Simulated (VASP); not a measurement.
Method: PBEsol GGA, VASP's PBE PAW potentials (set 64) (plane waves; VASP).

Input for VASP

**INCAR**
```
! general
SYSTEM   =  AuPd3
PREC     =  Accurate
ENCUT    =  400
LREAL    =  .FALSE.
LASPH    =  .TRUE.

! electronic loop
EDIFF    =  1E-7
NELM     =  100
ALGO     =  Normal
LMAXMIX  =  6

! smearing
ISMEAR   =  -5

! functional
GGA      =  PS

! ions
ISIF     =  2

! output
LWAVE    =  .FALSE.
LCHARG   =  .TRUE.
LORBIT   =  11
NEDOS    =  601

! other
LEFG     =  .TRUE.
```

**KPOINTS**
```
Automatic mesh
0
Gamma
9 9 9
0 0 0
```

File POSCAR:
```
AuPd3
1
    3.9203406744    -0.0000000000    -0.0000000000
    0.0000000000     3.9203406744     0.0000000000
   -0.0000000000    -0.0000000000     3.9203406744
Pd Au
3 1
Direct
  0.0000000000   0.0000000000   0.0000000000
  0.5000000000   0.5000000000   0.0000000000
  0.5000000000   0.0000000000   0.5000000000
  0.0000000000   0.5000000000   0.5000000000
```

POTCAR, in this order: Pd Au (PBE.64 set). Program: vasp_std.

What VASP printed:

### OSZICAR
```
       N       E                     dE             d eps       ncg     rms          rms(c)
DAV:   1     0.228339874103E+03    0.22834E+03   -0.17741E+04  1680   0.133E+03
DAV:   2    -0.189387748432E+02   -0.24728E+03   -0.24215E+03  2016   0.321E+02
DAV:   3    -0.236246254100E+02   -0.46859E+01   -0.46450E+01  1776   0.507E+01
DAV:   4    -0.236643806620E+02   -0.39755E-01   -0.39842E-01  1824   0.450E+00
DAV:   5    -0.236650241313E+02   -0.64347E-03   -0.64371E-03  1824   0.583E-01    0.178E+01
DAV:   6    -0.222745516682E+02    0.13905E+01   -0.93207E+00  1744   0.275E+01    0.121E+01
DAV:   7    -0.220640845777E+02    0.21047E+00   -0.17175E+00  1696   0.164E+01    0.533E+00
DAV:   8    -0.220200920755E+02    0.43993E-01   -0.13301E-01  1696   0.516E+00    0.285E+00
DAV:   9    -0.220139926968E+02    0.60994E-02   -0.53406E-03  1752   0.637E-01    0.860E-02
DAV:  10    -0.220139924467E+02    0.25009E-06   -0.23963E-04  1816   0.138E-01    0.444E-02
DAV:  11    -0.220140220205E+02   -0.29574E-04   -0.25442E-05  1752   0.513E-02    0.115E-02
DAV:  12    -0.220140152903E+02    0.67302E-05   -0.71569E-06  1712   0.360E-02    0.391E-03
DAV:  13    -0.220140156292E+02   -0.33888E-06   -0.35327E-07  1480   0.670E-03    0.718E-04
DAV:  14    -0.220140155418E+02    0.87403E-07   -0.17383E-08   856   0.119E-03
   1 F= -.22014016E+02 E0= -.22014016E+02  d E =0.000000E+00
```

### OUTCAR
```
------------------------ aborting loop because EDIFF is reached ----------------------------------------
  FORCE on cell =-STRESS in cart. coord.  units (eV):
  Direction    XX          YY          ZZ          XY          YZ          ZX
  --------------------------------------------------------------------------------------
  Total        0.1386582      0.1386582      0.1386582     -0.0000000      0.0000000      0.0000000
  in kB        3.6870975      3.6870975      3.6870975     -0.0000000      0.0000000      0.0000000
  external PRESSURE =       3.6870975 kB  Pullay stress =       0.0000000 kB
  volume of cell :       60.25
      direct lattice vectors                 reciprocal lattice vectors
     3.920340674  0.000000000  0.000000000     0.255079873  0.000000000  0.000000000
     0.000000000  3.920340674  0.000000000     0.000000000  0.255079873  0.000000000
     0.000000000  0.000000000  3.920340674     0.000000000  0.000000000  0.255079873
  FREE ENERGIE OF THE ION-ELECTRON SYSTEM (eV)
  ---------------------------------------------------
  free  energy   TOTEN  =       -22.0140155418 eV

  energy  without entropy=      -22.0140155418  energy(sigma->0) =      -22.01401554

 total charge

# of ion       s       p       d       tot
------------------------------------------
    1        0.456   0.470   8.504   9.430
    2        0.456   0.470   8.504   9.430
    3        0.456   0.470   8.504   9.430
    4        0.606   0.424   8.707   9.737
--------------------------------------------------
tot          1.974   1.835  34.219  38.028
```
(Selected blocks of OUTCAR.)

For a metal the tetrahedron method with Blöchl corrections gives inexact stress and forces.

The structure was generated: AuPd3 was put into an ordered model structure (Pm-3m), which need not be its known phase. It was relaxed first. The electron count is odd and the run is not spin-polarised, which forces a metal.
